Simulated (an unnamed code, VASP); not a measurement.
# HfTeS: VASP beside the unnamed code, part 2 of 2

Wanted: the spread between two codes on one cell, functional and k mesh. The cell is taken from a series of runs on this material, whose earlier steps may have relaxed, scaled, displaced or heated it; both programs get it as it stands.

VASP 6.6.1 and the unnamed code.

So far: The structure; the unnamed code: zone-centre phonons, PBEsol.

## 3. VASP: zone-centre phonons, PBEsol

Level of this step: PBEsol; plane waves and PAW (Hf_pv, S, Te) (VASP).

The same cell, functional, mesh and smearing now go to VASP, with its own data sets.

Lines of VASP's logs that name or quote its potential files are left out.

INCAR

```
SYSTEM = HfTeS
PREC = Accurate
ENCUT = 500
EDIFF = 1E-08
NELM = 120
ISMEAR = 1
SIGMA = 0.2
LREAL = .FALSE.
ALGO = Normal
GGA = PS
NBANDS = 17
LASPH = .TRUE.
LORBIT = 11
LWAVE = .FALSE.
LCHARG = .FALSE.
ISIF = 2
IBRION = 8
GGA_COMPAT = .FALSE.
NELMDL = -8
KPAR = 2
```

POSCAR

```
HfTeS
1.0
    3.7343976054      0.0000000000      0.0000000000
   -1.8671988027      3.1370606983      0.0000000000
    0.0000000000      0.0000000000     30.0000000000
Hf S Te
1 1 1
Direct
    0.9991728499      0.9983456998      0.3388816195
    0.3366912860      0.6733825721      0.3832328284
    0.6641358640      0.3282717281      0.2745522186
```

KPOINTS

```
Automatic mesh
0
Gamma
15 15 1
0 0 0
```

The projector-augmented-wave data sets are Hf_pv, S and Te (PBE family, release 64).

The run is started by

```bash
> mpirun -np 2 vasp_std
```

Numbers of over 12 decimals in the logs are rounded to 6 here.

What it wrote:

```text
[banner, memory and clock lines left out]
running    2 mpi-ranks, on    1 nodes
 distrk:  each k-point on    1 cores,    2 groups
 distr:  one band on    1 cores,    1 groups

 POSCAR found type information on POSCAR HfS Te
 POSCAR found :  3 types and       3 ions
|                                                                             |
|               ----> ADVICE to this user running VASP <----                  |
|                                                                             |
|     You enforced a specific xc type in the INCAR file but a different       |
|     [... a line on the potential file left out ...]
|     I HOPE YOU KNOW WHAT YOU ARE DOING!                                     |
|                                                                             |

 LDA part: xc-table for (Slater+PW92), standard interpolation
 POSCAR, INCAR and KPOINTS ok, starting setup
 FFT: planning ... GRIDC
 FFT: planning ... GRID_SOFT
 FFT: planning ... GRID
 WAVECAR not read
 entering main loop
       N       E                     dE             d eps       ncg     rms          rms(c)
DAV:   1     0.103756087782E+03    0.10376E+03   -0.88559E+03  2704   0.880E+02
DAV:   2    -0.104454999807E+02   -0.11420E+03   -0.11139E+03  2903   0.161E+02
DAV:   3    -0.228299154253E+02   -0.12384E+02   -0.12330E+02  3134   0.528E+01
DAV:   4    -0.230940448549E+02   -0.26413E+00   -0.26347E+00  3487   0.910E+00
DAV:   5    -0.230972898709E+02   -0.32450E-02   -0.32439E-02  3327   0.892E-01
DAV:   6    -0.230973436424E+02   -0.53771E-04   -0.53768E-04  3520   0.102E-01
DAV:   7    -0.230973444603E+02   -0.81790E-06   -0.81776E-06  3288   0.111E-02
DAV:   8    -0.230973444805E+02   -0.20257E-07   -0.19899E-07  3568   0.148E-03    0.496E+01
DAV:   9    -0.220541471866E+02    0.10432E+01   -0.32282E+00  2573   0.828E+00    0.344E+01
DAV:  10    -0.220296519249E+02    0.24495E-01   -0.22684E+00  2910   0.739E+00    0.835E+00
DAV:  11    -0.219227710526E+02    0.10688E+00   -0.79598E-01  2765   0.419E+00    0.189E+00
DAV:  12    -0.219184579774E+02    0.43131E-02   -0.63680E-02  2685   0.125E+00    0.107E+00
DAV:  13    -0.219175481053E+02    0.90987E-03   -0.67907E-03  2943   0.446E-01    0.213E-01
DAV:  14    -0.219174366099E+02    0.11150E-03   -0.48801E-04  3117   0.118E-01    0.134E-01
[...]
DAV:  25    -0.219182145889E+02   -0.74126E-05   -0.26896E-07  2615   0.124E-03    0.863E-04
DAV:  26    -0.219182170466E+02   -0.24577E-05   -0.38408E-08  2764   0.567E-04    0.586E-04
DAV:  27    -0.219182181590E+02   -0.11124E-05   -0.83099E-09  2388   0.277E-04    0.107E-04
DAV:  28    -0.219182188044E+02   -0.64548E-06   -0.77866E-09  2280   0.256E-04    0.232E-04
DAV:  29    -0.219182189308E+02   -0.12638E-06   -0.28419E-10  2611   0.976E-05    0.143E-04
DAV:  30    -0.219182190283E+02   -0.97459E-07   -0.19901E-10  2122   0.725E-05    0.417E-05
DAV:  31    -0.219182190494E+02   -0.21160E-07    0.25153E-10  2257   0.323E-05    0.329E-05
DAV:  32    -0.219182190591E+02   -0.96095E-08    0.29353E-10  1889   0.204E-05
   1 F= -.21918219E+02 E0= -.21918827E+02  d E =0.182295E-02
 Linear response reoptimize wavefunctions to high precision
DAV:   1    -0.219182190629E+02   -0.38272E-08    0.30332E-10  2227   0.147E-05
DAV:   2    -0.219182190629E+02   -0.52751E-10    0.31594E-10  1961   0.502E-06
 Linear response DOF=           9
 Linear response progress:
  Degree of freedom:   1/  9
       N       E                     dE             d eps       ncg     rms          rms(c)
RMM:   1    -0.216616835043E+00   -0.21662E+00    0.42831E+00  4090   0.129E+01
RMM:   2    -0.221712198399E+00   -0.50954E-02   -0.41275E-02  5839   0.130E+00    0.580E-01
RMM:   3    -0.221378537815E+00    0.33366E-03   -0.21118E-03  8281   0.216E-01    0.245E-01
RMM:   4    -0.221016826083E+00    0.36171E-03   -0.18747E-04  8211   0.766E-02    0.157E-01
RMM:   5    -0.220687506978E+00    0.32932E-03   -0.46126E-05  8342   0.420E-02    0.134E-02
[...]
first order change of Fermi-energy   0.22179E+01
 force on displaced ion       1 direction 3 :   0.000  -0.582 -16.904
 Linear response progress:
  Degree of freedom:   4/  9
       N       E                     dE             d eps       ncg     rms          rms(c)
RMM:   1    -0.103856109954E+00   -0.10386E+00    0.44978E-02  9597   0.187E+00
RMM:   2    -0.103855360127E+00    0.74983E-06   -0.37468E-03  6468   0.343E-01    0.533E-01
RMM:   3    -0.104177478313E+00   -0.32212E-03   -0.48654E-04  6684   0.110E-01    0.314E-01
RMM:   4    -0.104794971300E+00   -0.61749E-03   -0.38025E-04  6588   0.899E-02    0.256E-02
RMM:   5    -0.104617101437E+00    0.17787E-03   -0.30370E-05  6752   0.272E-02    0.137E-02
RMM:   6    -0.104591492754E+00    0.25609E-04   -0.31840E-06  7323   0.877E-03    0.548E-03
RMM:   7    -0.104624755024E+00   -0.33262E-04   -0.12690E-06  6509   0.501E-03    0.224E-03
RMM:   8    -0.104614200403E+00    0.10555E-04   -0.86974E-08  6835   0.155E-03    0.130E-03
RMM:   9    -0.104613857995E+00    0.34241E-06   -0.46626E-08  7367   0.505E-04    0.424E-04
RMM:  10    -0.104611376479E+00    0.24815E-05   -0.36602E-08  6510   0.401E-04    0.111E-04
RMM:  11    -0.104611363383E+00    0.13095E-07   -0.65423E-08  7274   0.123E-04    0.327E-05
[...]
RMM:  16    -0.103704280287E+00   -0.14252E-07   -0.41801E-09  4095   0.257E-05    0.336E-06
RMM:  17    -0.103704278018E+00    0.22688E-08    0.11691E-08  3851   0.204E-05    0.139E-06
 first order change of Fermi-energy  -0.31431E-01
 force on displaced ion       2 direction 2 :  -0.000  -5.754  -0.265
 Linear response progress:
  Degree of freedom:   6/  9
       N       E                     dE             d eps       ncg     rms          rms(c)
RMM:   1    -0.142396863822E+00   -0.14240E+00    0.42150E-02  5432   0.181E+00
RMM:   2    -0.141444762227E+00    0.95210E-03   -0.32164E-03  3726   0.316E-01    0.525E-01
RMM:   3    -0.141385119823E+00    0.59642E-04   -0.67491E-04  3915   0.112E-01    0.291E-01
RMM:   4    -0.141506004559E+00   -0.12088E-03   -0.16866E-04  4041   0.522E-02    0.421E-02
RMM:   5    -0.141461737253E+00    0.44267E-04   -0.10821E-05  4024   0.154E-02    0.206E-02
RMM:   6    -0.141426786948E+00    0.34950E-04   -0.25256E-06  3868   0.684E-03    0.730E-03
RMM:   7    -0.141423439347E+00    0.33476E-05   -0.39304E-07  3887   0.293E-03    0.164E-03
RMM:   8    -0.141431518982E+00   -0.80796E-05   -0.16980E-07  3919   0.150E-03    0.159E-03
RMM:   9    -0.141429884501E+00    0.16345E-05   -0.80661E-08  3954   0.877E-04    0.638E-04
RMM:  10    -0.141427913494E+00    0.19710E-05   -0.33020E-08  3773   0.309E-04    0.162E-04
RMM:  11    -0.141426059808E+00    0.18537E-05   -0.57100E-08  4091   0.507E-04    0.839E-05
RMM:  12    -0.141426064015E+00   -0.42071E-08   -0.47416E-08  4073   0.181E-04    0.121E-04
 first order change of Fermi-energy  -0.13943E+01
 force on displaced ion       2 direction 3 :  -0.000  -0.254  -9.346
 Linear response progress:
  Degree of freedom:   7/  9
       N       E                     dE             d eps       ncg     rms          rms(c)
RMM:   1    -0.403370464194E-01   -0.40337E-01    0.26563E-02  9372   0.888E-01
RMM:   2    -0.411953662616E-01   -0.85832E-03   -0.16377E-03  7163   0.194E-01    0.231E-01
RMM:   3    -0.412860968984E-01   -0.90731E-04   -0.17122E-04  6917   0.657E-02    0.144E-01
RMM:   4    -0.414758758008E-01   -0.18978E-03   -0.65394E-05  6651   0.429E-02    0.999E-03
RMM:   5    -0.414509367197E-01    0.24939E-04   -0.39330E-06  7082   0.107E-02    0.605E-03
RMM:   6    -0.414388462499E-01    0.12090E-04   -0.73187E-07  7056   0.444E-03    0.174E-03
RMM:   7    -0.414402567100E-01   -0.14105E-05   -0.68235E-08  7165   0.135E-03    0.124E-03
RMM:   8    -0.414385631887E-01    0.16935E-05   -0.37434E-08  7087   0.541E-04    0.423E-04
RMM:   9    -0.414388220183E-01   -0.25883E-06   -0.36021E-08  7374   0.188E-04    0.232E-04
RMM:  10    -0.414388515553E-01   -0.29537E-07   -0.58050E-08  7308   0.834E-05    0.601E-05
RMM:  11    -0.414388272611E-01    0.24294E-07   -0.56137E-08  7626   0.322E-05    0.172E-05
RMM:  12    -0.414388118277E-01    0.15433E-07   -0.63020E-08  7557   0.190E-05    0.925E-06
RMM:  13    -0.414388021478E-01    0.96799E-08   -0.70190E-08  6549   0.163E-05    0.855E-07
 first order change of Fermi-energy  -0.45693E-03
 force on displaced ion       3 direction 1 :  -2.716  -0.001  -0.001
 Linear response progress:
  Degree of freedom:   8/  9
       N       E                     dE             d eps       ncg     rms          rms(c)
RMM:   1    -0.396840209955E-01   -0.39684E-01    0.23834E-02  5291   0.881E-01
RMM:   2    -0.404744026396E-01   -0.79038E-03   -0.15771E-03  4034   0.191E-01    0.228E-01
RMM:   3    -0.405623057214E-01   -0.87903E-04   -0.16815E-04  3907   0.639E-02    0.142E-01
RMM:   4    -0.407467603550E-01   -0.18445E-03   -0.64075E-05  3751   0.419E-02    0.101E-02
RMM:   5    -0.407214771552E-01    0.25283E-04   -0.39952E-06  3996   0.106E-02    0.600E-03
RMM:   6    -0.407094659164E-01    0.12011E-04   -0.68624E-07  3962   0.434E-03    0.196E-03
RMM:   7    -0.407099498368E-01   -0.48392E-06   -0.76165E-08  4070   0.122E-03    0.127E-03
RMM:   8    -0.407094759852E-01    0.47385E-06   -0.22748E-09  4045   0.523E-04    0.628E-04
RMM:   9    -0.407089579670E-01    0.51802E-06    0.17139E-08  4158   0.202E-04    0.211E-04
RMM:  10    -0.407092284195E-01   -0.27045E-06   -0.11055E-09  4042   0.937E-05    0.124E-04
RMM:  11    -0.407091847661E-01    0.43653E-07    0.55693E-09  4035   0.397E-05    0.850E-06
RMM:  12    -0.407091731916E-01    0.11574E-07    0.15700E-09  4030   0.187E-05    0.851E-06
RMM:  13    -0.407091574642E-01    0.15727E-07   -0.80252E-09  3847   0.161E-05    0.290E-06
RMM:  14    -0.407091612927E-01   -0.38286E-08   -0.91934E-09  3854   0.123E-05    0.338E-06
 first order change of Fermi-energy   0.41060E-01
 force on displaced ion       3 direction 2 :  -0.000  -2.672  -0.213
 Linear response progress:
  Degree of freedom:   9/  9
       N       E                     dE             d eps       ncg     rms          rms(c)
RMM:   1    -0.821880289990E-01   -0.82188E-01    0.56385E-02  5247   0.974E-01
RMM:   2    -0.825994808532E-01   -0.41145E-03   -0.23501E-03  4122   0.237E-01    0.550E-01
RMM:   3    -0.825307738073E-01    0.68707E-04   -0.26786E-04  3763   0.828E-02    0.320E-01
RMM:   4    -0.826335955402E-01   -0.10282E-03   -0.11055E-04  3705   0.459E-02    0.537E-02
RMM:   5    -0.826005085852E-01    0.33087E-04   -0.22094E-05  3661   0.212E-02    0.140E-02
RMM:   6    -0.825954196174E-01    0.50890E-05   -0.14277E-06  3854   0.639E-03    0.866E-03
RMM:   7    -0.825880214382E-01    0.73982E-05   -0.63789E-07  4078   0.347E-03    0.246E-03
RMM:   8    -0.825921094724E-01   -0.40880E-05   -0.65267E-08  3883   0.128E-03    0.181E-03
RMM:   9    -0.825935541978E-01   -0.14447E-05   -0.12874E-08  4105   0.483E-04    0.108E-03
RMM:  10    -0.825943156569E-01   -0.76146E-06   -0.16848E-08  3888   0.315E-04    0.353E-04
RMM:  11    -0.825957362971E-01   -0.14206E-05   -0.19439E-08  3887   0.239E-04    0.134E-04
RMM:  12    -0.825964438344E-01   -0.70754E-06   -0.20446E-08  4130   0.213E-04    0.161E-04
RMM:  13    -0.825972690029E-01   -0.82517E-06   -0.23520E-08  4231   0.238E-04    0.425E-05
RMM:  14    -0.825973585838E-01   -0.89581E-07   -0.18269E-09  4278   0.879E-05    0.353E-05
RMM:  15    -0.825974384229E-01   -0.79839E-07   -0.28145E-10  4268   0.534E-05    0.121E-05
RMM:  16    -0.825973868928E-01    0.51530E-07   -0.26396E-09  4349   0.632E-05    0.277E-05
RMM:  17    -0.825973866199E-01    0.27291E-09   -0.85997E-09  3980   0.229E-05    0.594E-06
 first order change of Fermi-energy  -0.82032E+00
 force on displaced ion       3 direction 3 :   0.000  -0.226  -9.604
 Linear response finished
```

Parts of OUTCAR (step 3):

```text
ion  position               nearest neighbor table
   1  0.999  0.998  0.339-   2 2.50   2 2.51   2 2.51   3 2.85   3 2.88   3 2.88
   2  0.337  0.673  0.383-   1 2.50   1 2.51   1 2.51
   3  0.664  0.328  0.275-   1 2.85   1 2.88   1 2.88

  LATTYP: Found a base centered orthorhombic cell.
 ALAT       =     3.7343976054
 B/A-ratio  =     1.6800892833
 C/A-ratio  =     8.0334241744

 Subroutine GETGRP returns: Found  2 space group operations
 (whereof  2 operations were pure point group operations)

The static configuration has the point symmetry C_1h.

 Found     64 irreducible k-points:

   k-points           NKPTS =     64   k-points in BZ     NKDIM =     64   number of bands    NBANDS=     17

   dimension x,y,z NGX =    28 NGY =   28 NGZ =  224
   dimension x,y,z NGXF=    56 NGYF=   56 NGZF=  448

   ENCUT  =  500.0 eV  36.75 Ry    6.06 a.u.   6.81  6.66 54.70*2*pi/ulx,y,z

   NELECT =      22.0000    total number of electrons

 k-points in reciprocal lattice and weights: Automatic mesh
   0.00000000  0.00000000  0.00000000       0.004
   0.06666667  0.00000000  0.00000000       0.018
   0.13333333  0.00000000  0.00000000       0.018
   0.20000000 -0.00000000  0.00000000       0.018
   0.26666667  0.00000000  0.00000000       0.018
   0.33333333  0.00000000  0.00000000       0.018
   0.40000000  0.00000000  0.00000000       0.018
   0.46666667 -0.00000000  0.00000000       0.018
   0.00000000  0.06666667  0.00000000       0.009
[...]
0.00000000  0.46666667  0.00000000       0.009
   0.06666667  0.46666667  0.00000000       0.009

 average (electrostatic) potential at core
       1 -45.4543       2 -94.4338       3 -96.3995

  Total        0.1715639      1.1989169     -0.0780049      0.0000000     -0.0030192      0.0000000
  in kB        0.7821170      5.4655632     -0.3556049      0.0000000     -0.0137639      0.0000000
  external PRESSURE =       1.9640251 kB  Pullay stress =       0.0000000 kB

  energy-cutoff  :      500.00
  volume of cell :      351.45
      direct lattice vectors                 reciprocal lattice vectors
     3.734397605  0.000000000  0.000000000     0.267780806  0.159384866  0.000000000
    -1.867198803  3.137060698  0.000000000     0.000000000  0.318769733  0.000000000
     0.000000000  0.000000000 30.000000000     0.000000000  0.000000000  0.033333333

 POSITION                                       TOTAL-FORCE (eV/Angst)
 -----------------------------------------------------------------------------------
      1.86720      3.13187     10.16645         0.000000      0.000207      0.026182
     -0.00000      2.11244     11.49698         0.000000     -0.001011     -0.034824
      1.86720      1.02981      8.23657        -0.000000      0.000803      0.008642
 -----------------------------------------------------------------------------------
    total drift:                                0.000000     -0.000159     -0.000207

 Eigenvectors and eigenvalues of the dynamical matrix
 ----------------------------------------------------

   1 f  =    9.138785 THz    57.420680 2PiTHz  304.837058 cm-1    37.794961 meV
             X         Y         Z           dx          dy          dz
      1.867199  3.131871 10.166449    -0.000000   -0.027033   -0.413510
     -0.000000  2.112442 11.496985     0.000000    0.066053    0.907049
      1.867199  1.029808  8.236567    -0.000000   -0.000816    0.034306

   2 f  =    7.044182 THz    44.259901 2PiTHz  234.968618 cm-1    29.132383 meV
             X         Y         Z           dx          dy          dz
      1.867199  3.131871 10.166449    -0.304971    0.000000   -0.000000
     -0.000000  2.112442 11.496985     0.945588   -0.000000    0.000000
      1.867199  1.029808  8.236567    -0.113387    0.000000   -0.000000

   3 f  =    6.981836 THz    43.868171 2PiTHz  232.888991 cm-1    28.874542 meV
             X         Y         Z           dx          dy          dz
      1.867199  3.131871 10.166449     0.000000    0.301175   -0.019113
     -0.000000  2.112442 11.496985    -0.000000   -0.943585    0.069550
      1.867199  1.029808  8.236567    -0.000000    0.116554   -0.012391

   4 f  =    5.427257 THz    34.100464 2PiTHz  181.033820 cm-1    22.445323 meV
             X         Y         Z           dx          dy          dz
      1.867199  3.131871 10.166449     0.000000    0.014574    0.547968
     -0.000000  2.112442 11.496985    -0.000000    0.021017    0.278489
      1.867199  1.029808  8.236567    -0.000000   -0.027598   -0.787883

   5 f  =    2.736745 THz    17.195476 2PiTHz   91.287989 cm-1    11.318263 meV
             X         Y         Z           dx          dy          dz
      1.867199  3.131871 10.166449    -0.616027   -0.000000    0.000000
     -0.000000  2.112442 11.496985    -0.105067   -0.000000    0.000000
      1.867199  1.029808  8.236567     0.780686    0.000000   -0.000000

   6 f  =    2.698873 THz    16.957520 2PiTHz   90.024716 cm-1    11.161637 meV
             X         Y         Z           dx          dy          dz
      1.867199  3.131871 10.166449    -0.000000    0.616446   -0.021914
     -0.000000  2.112442 11.496985    -0.000000    0.100440   -0.000616
      1.867199  1.029808  8.236567     0.000000   -0.780226    0.025953

   7 f/i=    0.000993 THz     0.006241 2PiTHz    0.033133 cm-1     0.004108 meV
             X         Y         Z           dx          dy          dz
      1.867199  3.131871 10.166449     0.726294    0.000000   -0.000000
     -0.000000  2.112442 11.496985     0.307936    0.000000   -0.000000
      1.867199  1.029808  8.236567     0.614550    0.000000   -0.000000

   8 f/i=    0.000994 THz     0.006246 2PiTHz    0.033160 cm-1     0.004111 meV
             X         Y         Z           dx          dy          dz
      1.867199  3.131871 10.166449    -0.000000    0.036499   -0.725640
     -0.000000  2.112442 11.496985    -0.000000    0.015566   -0.307626
      1.867199  1.029808  8.236567    -0.000000    0.031061   -0.613411

   9 f/i=    0.002574 THz     0.016174 2PiTHz    0.085867 cm-1     0.010646 meV
             X         Y         Z           dx          dy          dz
      1.867199  3.131871 10.166449    -0.000000   -0.725957   -0.036622
     -0.000000  2.112442 11.496985    -0.000000   -0.307428   -0.015321
      1.867199  1.029808  8.236567    -0.000000   -0.613136   -0.031038

 ELASTIC MODULI CONTR FROM IONIC RELAXATION (kBar)
 Direction    XX          YY          ZZ          XY          YZ          ZX
 --------------------------------------------------------------------------------
 XX        -104.7152    -58.3890   -142.3962      0.0000     47.4399     -0.0000
 YY         -58.3890   -114.6390   -146.9921      0.0000    -60.6926     -0.0000
 ZZ        -142.3962   -146.9921   -263.0027      0.0000     -4.5342     -0.0000
 XY           0.0000      0.0000      0.0000    -23.3721     -0.0000     51.0074
 YZ          47.4399    -60.6926     -4.5342     -0.0000   -133.0520      0.0000
 ZX          -0.0000     -0.0000     -0.0000     51.0074      0.0000   -115.5379
 --------------------------------------------------------------------------------
```

## 4. Side by side

Known differences besides the potentials themselves: the unnamed code cuts the interaction across the vacuum, VASP repeats the sheet without a dipole correction; the data sets hold 48 valence electrons in the unnamed code (on its PAW soft_1 files) and 22 in VASP; the cutoff is 420 eV in the unnamed code and 500 eV in VASP; the unnamed code makes its cores anew for this functional, VASP keeps those of its PBE data sets. Total energies have different zeros and are not compared.

Compared:

```csv
quantity,unnamed code,VASP,difference
optical mode 1 (cm⁻¹),90.4,90.0,+0.41 %
optical mode 2 (cm⁻¹),90.8,91.3,-0.49 %
optical mode 3 (cm⁻¹),180.8,181.0,-0.15 %
optical mode 4 (cm⁻¹),233.2,232.9,+0.13 %
optical mode 5 (cm⁻¹),234.9,235.0,-0.04 %
optical mode 6 (cm⁻¹),304.1,304.8,-0.23 %
```

Modes are paired by rising frequency, not by their patterns, so a pair may set unlike modes beside each other; they are those without the splitting of longitudinal modes. Where the cell holds vacuum, a pressure given here is an average over it and none of the material.

## 5. Outcome

- r.m.s. difference of the optical zone-centre modes, each program's sorted by frequency (zone-centre phonons, PBEsol): 0.41 cm⁻¹

The r.m.s. difference of the optical zone-centre modes, each program's sorted by frequency is 0.41 cm⁻¹ (zone-centre phonons, PBEsol). The data sets hold unlike numbers of valence electrons (48 in the unnamed code and 22 in VASP), so part of the differences may come from the potentials. Such differences can come from data sets, numerical settings and the points named under the comparisons, not from the functional's error against experiment.

[Lines on the potential files, build, host, timing and source positions are cut from VASP's logs without a mark.]

[Logs are printed without paths, hosts, clocks, repeated set-up lines and the standing remarks that a program may print on its own settings, such as how far it seeks lower states.]

[Hosts, paths, dates, database ids (printed as entryN), source tags and the programs' standing remarks are cut or masked in the printed files.]

[VASP runs that did not converge can be left out without a line of their own.]
